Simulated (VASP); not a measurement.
Input:

```yaml
crystal:
  lattice:
    - [3.09829, 0.00000, 0.00000]
    - [-1.54915, 2.68320, 0.00000]
    - [0.00000, 0.00000, 4.72147]
  atoms:
    - { symbol: W, position: [0.33333, 0.66667, 0.74633] }
    - { symbol: W, position: [0.66667, 0.33333, 0.25367] }
    - { symbol: C, position: [0.00000, 0.00000, 0.00000] }
```

Method: PBE GGA, VASP's PBE PAW potentials (set 64) (plane waves; VASP). Numerical set-up: 400 eV cut-off, 12×12×7 Γ-centred mesh, Fermi-Dirac smearing of 0.10 eV, potentials W_sv C.

At this cut-off the stress carries a Pulay error, which pulls relaxed volumes low.

Give the stress tensor in GPa (positive for a compressed cell).

```
-10.24    0.00    0.00
  0.00  -10.24    0.00
  0.00    0.00  -10.23
```
The pressure is its mean diagonal, -10.24 GPa.

The structure comes from a computed database's W2C entry; how it stands against other phases isn't given here. The cell was not relaxed at this level.
